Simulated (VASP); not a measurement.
# KH44O22F in VASP: single point with HSE06

Aim: the single point of KH44O22F with HSE06.

All numbers are computed with VASP 6.6.1; they aren't measurements. Logs are shortened: lines on timing, memory, paths and dates and some standing lists are left out, and cuts for length are marked.

## (1) The cell of the first run

The cell holds a disordered packing, 68 atoms: a = 8.986 Å, b = 8.986 Å, c = 8.986 Å, α = 90.00°, β = 90.00°, γ = 90.00°.

## (2) Single point, HSE06

POSCAR

```
KH44O22F
1.0
    8.9860000000      0.0000000000      0.0000000000
    0.0000000000      8.9860000000      0.0000000000
    0.0000000000      0.0000000000      8.9860000000
O H K F
22 44 1 1
Direct
    0.1680713906      0.2007798122      0.2551429270
    0.0443035767      0.8976776435      0.8758768582
    0.9142517082      0.1570492329      0.1200457261
    0.4027950356      0.0923112655      0.1547337006
    0.7889787815      0.7957342467      0.7599362443
    0.9082067440      0.2639792992      0.8334504078
    0.5529174478      0.3980440316      0.5221242742
    0.7912528639      0.5782329722      0.4498339982
    0.7257460620      0.8729489577      0.4761847313
    0.7774239762      0.9027459209      0.1911115950
    0.4486709295      0.5472479102      0.2922285407
    0.5092208130      0.9200630937      0.8100948713
    0.0827389681      0.5572373251      0.5650407031
    0.2408034684      0.7378473157      0.3780433711
    0.2540352149      0.0218772861      0.4863030974
    0.7277088773      0.6070705482      0.1545011528
    0.1507334643      0.6010679493      0.8490851657
    0.1710082739      0.1286999307      0.7527811742
    0.4282839630      0.4475840126      0.7775586311
    0.2101365595      0.7635630276      0.0842046473
    0.5357190779      0.1102284683      0.4256087815
    0.8720593792      0.5380186267      0.9055839477
    0.2654979179      0.1545153844      0.2049111005
    0.1919043721      0.3061582758      0.2633940231
    0.0950597703      0.9877046631      0.8288693026
    0.0936078350      0.8094383028      0.8329294735
    0.8419583825      0.2115825030      0.1793166465
    1.0142351337      0.1757506437      0.1699915671
    0.4226226031      0.1422919222      0.0542076503
    0.4745697789      0.1186554935      0.2353848560
    0.8767703650      0.8504519346      0.8013878746
    0.7831045380      0.8255815199      0.6533280635
    0.9057674114      0.2192459312      0.9345586518
    1.0048126057      0.2291203244      0.7923140735
    0.6486482589      0.4531668695      0.5190535406
    0.5028684711      0.4214767888      0.6218647824
    0.8902550748      0.5741772631      0.4983470593
    0.7522987814      0.6808270835      0.4690779801
    0.6482578130      0.9521101424      0.4826616275
    0.7635529068      0.8895134568      0.3718452612
    0.8462626877      0.9780126034      0.1483371337
    0.7984943874      0.8010871464      0.1551467061
    0.4804703773      0.4894728430      0.3838037650
    0.5412657204      0.5550231026      0.2333291835
    0.6146735580      0.8975950305      0.7888492090
    0.4980758032      1.0284328121      0.8249919663
    0.1140255386      0.5871911032      0.6683339571
    0.1120960741      0.4529624373      0.5595307969
    0.3306802672      0.6750107525      0.3526975784
    0.1802931272      0.6729242865      0.4443721077
    0.2060053551      0.0829978952      0.4073838356
    0.2497067612     -0.0842899001      0.4521922415
    0.7753602835      0.5805656956      0.2509084779
    0.7847142916      0.5640107377      0.0679668690
    0.1898592616      0.6480573570      0.9432439041
    0.0460904250      0.5694347595      0.8793924124
    0.2027832176      0.0868270241      0.6542781546
    0.2657723328      0.1527856948      0.8088475648
    0.3307341219      0.4936451954      0.7956466461
    0.4251853609      0.3484334470      0.8298640991
    0.1406126213      0.8384597372      0.0423997027
    0.1940154970      0.7531126664      0.1937253481
    0.5507806891      0.2112698281      0.4703414516
    0.4354603209      0.0770611566      0.4612930795
    0.8260233819      0.6101294348      0.8347998610
    0.8751545197      0.4316024551      0.8634158191
    0.5020112562      0.8134371590      0.0774048737
    0.4135139936      0.1888191937      0.8950041473
```

INCAR.step1

```
ALGO = Normal
EDIFF = 1E-5
ENCUT = 520
GGA = PE
ISIF = 2
ISMEAR = 0
LASPH = T
LCHARG = F
LREAL = Auto
LUSENCCL = F
LWAVE = T
NBANDS = 136
NELM = 100
PREC = Accurate
SIGMA = 0.01
```

INCAR.step2

```
ALGO = Normal
EDIFF = 1E-6
ENCUT = 520
GGA = PE
HFSCREEN = 0.2079
ISIF = 2
ISMEAR = 0
ISTART = 1
LASPH = T
LCHARG = F
LHFCALC = T
LREAL = Auto
LUSENCCL = F
LWAVE = F
NBANDS = 136
NELM = 100
PREC = Accurate
PRECFOCK = Fast
SIGMA = 0.01
```

KPOINTS

```
k-points
0
Gamma
  1 1 1
```

Potentials or basis: VASP PAW PBE potentials, release 64 (O, H, K_sv, F).

Run with:

```bash
$ cat potpaw_PBE.64/O/POTCAR potpaw_PBE.64/H/POTCAR potpaw_PBE.64/K_sv/POTCAR potpaw_PBE.64/F/POTCAR > POTCAR
$ cp INCAR.step1 INCAR
$ mpirun -np 1 vasp_gam > vasp.out
$ cp INCAR.step2 INCAR
$ mpirun -np 1 vasp_gam > vasp.out
```

OUTCAR:

```text
EDIFF = 1E-6
   ENCUT = 520
   GGA = PE
   HFSCREEN = 0.2079
   ISIF = 2
   ISMEAR = 0
   ISTART = 1
   LASPH = T
   LHFCALC = T
   LREAL = Auto
   NELM = 100
   PREC = Accurate
   PRECFOCK = Fast

 ion  position               nearest neighbor table
   1  0.168  0.201  0.255-  24 0.97  23 1.07
   2  0.044  0.898  0.876-  26 0.99  25 1.02
   3  0.914  0.157  0.120-  27 0.97  28 1.02
   4  0.403  0.092  0.155-  30 1.00  29 1.02  23 1.43  67 2.75
   5  0.789  0.796  0.760-  32 1.00  31 1.00
   6  0.908  0.264  0.833-  33 0.99  34 0.99
   7  0.553  0.398  0.522-  35 0.99  36 1.02
   8  0.791  0.578  0.450-  37 0.99  38 1.00
   9  0.726  0.873  0.476-  39 1.00  40 1.01
  10  0.777  0.903  0.191-  42 0.99  41 0.99  67 2.80
  11  0.449  0.547  0.292-  44 0.99  43 1.01
  12  0.509  0.920  0.810-  45 0.99  46 0.99  67 2.59
  13  0.083  0.557  0.565-  48 0.97  47 1.01
  14  0.241  0.738  0.378-  50 1.00  49 1.01
  15  0.254  0.022  0.486-  51 1.00  52 1.00
  16  0.728  0.607  0.155-  53 1.00  54 1.01  67 2.83
  17  0.151  0.601  0.849-  55 1.01  56 1.02
  18  0.171  0.129  0.753-  57 1.00  58 1.01
  19  0.428  0.448  0.778-  59 0.98  60 1.01
  20  0.210  0.764  0.084-  61 0.99  62 1.00  67 2.66
  21  0.536  0.110  0.426-  64 1.00  63 1.00
  22  0.872  0.538  0.906-  65 1.00  66 1.03
  23  0.265  0.155  0.205-   1 1.07   4 1.43
  24  0.192  0.306  0.263-   1 0.97
  25  0.095  0.988  0.829-   2 1.02
  26  0.094  0.809  0.833-   2 0.99
  27  0.842  0.212  0.179-   3 0.97
  28  0.014  0.176  0.170-   3 1.02
  29  0.423  0.142  0.054-   4 1.02
[... 35 lines left out ...]
  65  0.826  0.610  0.835-  22 1.00
  66  0.875  0.432  0.863-  22 1.03
  67  0.502  0.813  0.077-  12 2.59  20 2.66   4 2.75  10 2.80  16 2.83
  68  0.414  0.189  0.895-

  LATTYP: Found a simple cubic cell.
 ALAT       =     8.9860000000

  Lattice vectors:

 A1 = (   8.9860000000,   0.0000000000,   0.0000000000)
 A2 = (   0.0000000000,   8.9860000000,   0.0000000000)
 A3 = (   0.0000000000,   0.0000000000,   8.9860000000)

Analysis of symmetry for initial positions (statically):
=====================================================================
 Subroutine PRICEL returns:
 Original cell was already a primitive cell.

 Routine SETGRP: Setting up the symmetry group for a
 simple cubic supercell.

 Subroutine GETGRP returns: Found  1 space group operations
 (whereof  1 operations were pure point group operations)
 out of a pool of 48 trial point group operations.

The static configuration has the point symmetry C_1 .

Analysis of symmetry for dynamics (positions and initial velocities):
=====================================================================
 Subroutine PRICEL returns:
 Original cell was already a primitive cell.

 Routine SETGRP: Setting up the symmetry group for a
 simple cubic supercell.

 Subroutine GETGRP returns: Found  1 space group operations
 (whereof  1 operations were pure point group operations)
 out of a pool of 48 trial point group operations.

The dynamic configuration has the point symmetry C_1 .

 Subroutine INISYM returns: Found  1 space group operations
 (whereof  1 operations are pure point group operations),
 and found     1 'primitive' translations

----------------------------------------------------------------------------------------

                                     Primitive cell

  volume of cell :     725.6033

  direct lattice vectors                    reciprocal lattice vectors
     8.986000000  0.000000000  0.000000000     0.111284220  0.000000000  0.000000000
     0.000000000  8.986000000  0.000000000     0.000000000  0.111284220  0.000000000
     0.000000000  0.000000000  8.986000000     0.000000000  0.000000000  0.111284220

  length of vectors
     8.986000000  8.986000000  8.986000000     0.111284220  0.111284220  0.111284220

  position of ions in fractional coordinates (direct lattice)
     0.168071391  0.200779812  0.255142927
     0.044303577  0.897677644  0.875876858
     0.914251708  0.157049233  0.120045726
     0.402795036  0.092311266  0.154733701
     0.788978781  0.795734247  0.759936244
     0.908206744  0.263979299  0.833450408
[... 60 lines left out ...]
     0.502011256  0.813437159  0.077404874
     0.413513994  0.188819194  0.895004147

  ion indices of the primitive-cell ions
   primitive index   ion index
                 1           1
                 2           2
                 3           3
                 4           4
                 5           5
                 6           6
[... 60 lines left out ...]
                67          67
                68          68

----------------------------------------------------------------------------------------

 KPOINTS: k-points

Automatic generation of k-mesh.
 Grid dimensions read from file:
 generate k-points for:    1    1    1

 Generating k-lattice:

  Cartesian coordinates                     Fractional coordinates (reciprocal lattice)
     0.111284220  0.000000000  0.000000000     1.000000000  0.000000000  0.000000000
     0.000000000  0.111284220  0.000000000     0.000000000  1.000000000  0.000000000
     0.000000000  0.000000000  0.111284220     0.000000000  0.000000000  1.000000000

  Length of vectors
     0.111284220  0.111284220  0.111284220

  Shift w.r.t. Gamma in fractional coordinates (k-lattice)
     0.000000000  0.000000000  0.000000000

 Subroutine IBZKPT returns following result:
 ===========================================

 Found      1 irreducible k-points:

 Following reciprocal coordinates:
            Coordinates               Weight
  0.000000  0.000000  0.000000      1.000000
   k-points           NKPTS =      1   k-points in BZ     NKDIM =      1   number of bands    NBANDS=    136
   number of dos      NEDOS =    301   number of ions     NIONS =     68
   total plane-waves  NPLWV = 343000
   dimension x,y,z NGX =    70 NGY =   70 NGZ =   70
   dimension x,y,z NGXF=   140 NGYF=  140 NGZF=  140
   ions per type =              22  44   1   1
   NGX,Y,Z   is equivalent  to a cutoff of  12.95, 12.95, 12.95 a.u.
   NGXF,Y,Z  is equivalent  to a cutoff of  25.90, 25.90, 25.90 a.u.
 SYSTEM =  unknown system
   PREC   = accura    normal or accurate (medium, high low for compatibility)
   ISTART =      1    job   : 0-new  1-cont  2-samecut
   ICHARG =      0    charge: 1-file 2-atom 10-const
   ISPIN  =      1    spin polarized calculation?
   LNONCOLLINEAR =      F non collinear calculations
   LSORBIT =      F    spin-orbit coupling
   LASPH  =      T    aspherical Exc in radial PAW
   ENCUT  =  520.0 eV  38.22 Ry    6.18 a.u.  16.71 16.71 16.71*2*pi/ulx,y,z
   NELM   =    100;   NELMIN=  2; NELMDL=  0     # of ELM steps
   EDIFF  = 0.1E-05   stopping-criterion for ELM
   LREAL  =      T    real-space projection
   EDIFFG = 0.1E-04   stopping-criterion for IOM
   NSW    =      0    number of steps for IOM
   IBRION =     -1    ionic relax: 0-MD 1-quasi-New 2-CG
   NFREE  =      0    steps in history (QN), initial steepest desc. (CG)
   ISIF   =      2    stress and relaxation
   ISYM   =      3    0-nonsym 1-usesym 2-fastsym
   POTIM  = 0.5000    time-step for ionic-motion
   TEBEG  =    0.0;   TEEND  =   0.0 temperature during run
   PSTRESS=    0.0 pullay stress
   NELECT =     192.0000    total number of electrons
   NUPDOWN=      -1.0000    fix difference up-down
   EMIN   =  10.00;   EMAX   =-10.00  energy-range for DOS
   EFERMI =   0.00;   METHOD = LEGACY
   ISMEAR =     0;   SIGMA  =   0.01  broadening in eV -4-tet -1-fermi 0-gaus
   EFERMI_NEDOS =   21; number of points for ismear=-14 and -15
   IALGO  =     38    algorithm
   IMIX   =      1    mixing-type and parameters
     AMIX     =   0.40;   BMIX     =  1.00
     AMIX_MAG =   1.60;   BMIX_MAG =  1.00
  volume/ion in A,a.u.               =      10.67        72.01
  Fermi-wavevector in a.u.,A,eV,Ry     =   1.051015  1.986130 15.029432  1.104632
  Thomas-Fermi vector in A             =   2.186041
   LORBIT       =      0    0 simple, 1 ext, 2 COOP (PROOUT), +10 PAW based schemes
   GGA     = PE    functional components
   LHFCALC =     T    Hartree Fock is set to
   PRECFOCK=fast      Normal, Fast or Accurate (Low or Medium for compatibility)
   ENCUT4O =  -1.0   cutoff for four orbital integrals eV
   NKREDX  =     1    reduce k-point grid by
   NKREDY  =     1    reduce k-point grid by
   NKREDZ  =     1    reduce k-point grid by
   AEXX    =    0.2500 exact exchange contribution
   HFSCREEN=    0.2079 screening length (either q_TF or 0.3 A-1)
   HFSCREENC=   0.2079 screening length for correlation (either q_TF or 0.3 A-1)
   ENCUTFOCK=  -1.0 apply spherical cutoff to Coloumb kernel
   IVDW    =     0    specifies the selected vdW correction
   LEPSILON=     F    determine dielectric tensor
   LRPA    =     F    only Hartree local field effects (RPA)
 non-spin polarized calculation
 Gauss-broadening in eV      SIGMA  =   0.01
  energy-cutoff  :      520.00
  volume of cell :      725.60
 maximum number of plane-waves:      9775
 NGX is ok and might be reduce to    70
  NGX = 36; NGY = 36; NGZ = 36

 number of electron     192.0000023 magnetization

 Free energy of the ion-electron system (eV)
  ---------------------------------------------------
  ext. energy  EPLUGINS =         0.00000000
  ---------------------------------------------------
  free energy    TOTEN  =      -404.20039530 eV

  energy without entropy =     -404.20039530  energy(sigma->0) =     -404.20039530

 E-fermi :  -4.7416     XC(G=0):  -5.5363

 val. band max:       -4.8144771253   @ k =   0.0000   0.0000   0.0000
 cond. band min:       1.4246799589   @ k =   0.0000   0.0000   0.0000
 fundamental gap:      6.2391570842
 Fermi energy:        -4.7415525274

 k-point     1 :       0.0000    0.0000    0.0000
  band No.  band energies     occupation
      1     -33.4353      2.00000
      2     -26.9635      2.00000
      3     -25.8617      2.00000
      4     -25.6022      2.00000
      5     -25.3157      2.00000
      6     -25.2863      2.00000
[... 100 lines left out ...]
    107       5.3801      0.00000
    108       5.5017      0.00000
 [bands above 108 left out]

------------------------ aborting loop because EDIFF is reached ----------------------------------------

  FORCE on cell =-STRESS in cart. coord.  units (eV):
  Direction    XX          YY          ZZ          XY          YZ          ZX
  --------------------------------------------------------------------------------------
  -------------------------------------------------------------------------------------
  Total       -7.9218535     -8.9340370     -8.0681079      1.8101692     -0.4822413      0.3986528
  in kB      -17.4919466    -19.7269110    -17.8148855      3.9969665     -1.0648189      0.8802502
  external PRESSURE =     -18.3445811 kB  Pullay stress =       0.0000000 kB

 VOLUME and BASIS-vectors are now :
 -----------------------------------------------------------------------------
  energy-cutoff  :      520.00
  volume of cell :      725.60
      direct lattice vectors                 reciprocal lattice vectors
     8.986000000  0.000000000  0.000000000     0.111284220  0.000000000  0.000000000
     0.000000000  8.986000000  0.000000000     0.000000000  0.111284220  0.000000000
     0.000000000  0.000000000  8.986000000     0.000000000  0.000000000  0.111284220

 POSITION                                       TOTAL-FORCE (eV/Angst)
 -----------------------------------------------------------------------------------
      1.51029      1.80421      2.29271         0.629917      0.370050     -0.247236
      0.39811      8.06653      7.87063         0.618880      0.026952     -0.559645
      8.21547      1.41124      1.07873         0.226002      0.422498      0.612868
      3.61952      0.82951      1.39044         0.494712      0.455601     -0.035440
      7.08976      7.15047      6.82879         0.526693      0.536861     -0.414555
      8.16115      2.37212      7.48939         0.564949     -0.471159      0.319354
[... 60 lines left out ...]
      4.51107      7.30955      0.69556         0.000347     -0.045479      0.022343
      3.71584      1.69673      8.04251         0.030067      0.023263      0.047301
 -----------------------------------------------------------------------------------
    total drift:                               -0.017266     -0.004393      0.009293

  FREE ENERGIE OF THE ION-ELECTRON SYSTEM (eV)
  ---------------------------------------------------
  free  energy   TOTEN  =      -404.2003953006 eV

  energy  without entropy=     -404.2003953006  energy(sigma->0) =     -404.20039530
```

It took 5.5 min on 1 × NVIDIA H100 80GB with 1 thread of AMD EPYC 7R13 (Zen 3), shared host; peak memory 1.6 GiB.

What came out:

```
Free energy            : -404.2004 eV
Pressure               : -1.8 GPa
Largest force          : 0.937 eV/Å
Band gap on the k mesh : 6.24 eV
```

Forces on the atoms (eV/Å):
```
O    0.630  0.370 -0.247
O    0.619  0.027 -0.560
O    0.226  0.422  0.613
O    0.495  0.456 -0.035
O    0.527  0.537 -0.415
O    0.565 -0.471  0.319
O    0.282  0.463  0.571
O    0.407  0.598  0.429
O   -0.252  0.636 -0.639
O    0.553 -0.168 -0.490
O    0.707 -0.305  0.191
O    0.549  0.499 -0.096
O    0.372 -0.439  0.625
O    0.170 -0.765  0.284
O   -0.368 -0.302 -0.710
O    0.635 -0.476  0.033
O   -0.399  0.047  0.794
O    0.795 -0.102 -0.299
O   -0.614 -0.278  0.423
O   -0.576  0.392  0.456
O   -0.500  0.444  0.515
O   -0.284 -0.199 -0.682
H   -0.485  0.190  0.232
H   -0.125 -0.465 -0.025
H   -0.320 -0.495  0.292
H   -0.298  0.549  0.233
H    0.296 -0.241 -0.271
H   -0.562 -0.128 -0.299
H   -0.094 -0.265  0.524
H   -0.393 -0.160 -0.543
H   -0.545 -0.325 -0.197
H   -0.004 -0.181  0.627
H   -0.024  0.239 -0.598
H   -0.594  0.207  0.205
H   -0.559 -0.353  0.045
H    0.302 -0.128 -0.548
H   -0.594  0.024 -0.290
H    0.228 -0.660 -0.111
H    0.466 -0.478  0.024
H   -0.207 -0.113  0.649
H   -0.409 -0.473  0.218
H   -0.085  0.656  0.187
H   -0.208  0.302 -0.566
H   -0.568 -0.067  0.313
H   -0.638  0.115  0.106
H    0.055 -0.626 -0.105
H   -0.183 -0.153 -0.636
H   -0.159  0.499 -0.010
H   -0.517  0.383  0.154
H    0.334  0.400 -0.393
H    0.270 -0.364  0.515
H    0.033  0.625  0.224
H   -0.267  0.132 -0.589
H   -0.347  0.246  0.534
H   -0.183 -0.322 -0.598
H    0.648  0.181 -0.173
H   -0.212  0.262  0.601
H   -0.563 -0.123 -0.314
H    0.580 -0.224 -0.102
H    0.065  0.560 -0.279
H    0.426 -0.439  0.292
H    0.109  0.086 -0.660
H   -0.059 -0.609 -0.280
H    0.616  0.210 -0.192
H    0.250 -0.472  0.423
H   -0.049  0.631  0.232
K    0.000 -0.045  0.022
F    0.030  0.023  0.047
```

Stress tensor (GPa, compression positive):
```
-1.75  0.40  0.09
 0.40 -1.97 -0.11
 0.09 -0.11 -1.78
```

Caveat: the k points lie up to 0.70 Å⁻¹ apart; the PAW data sets were made with another functional, which shifts forces and pressure a little.
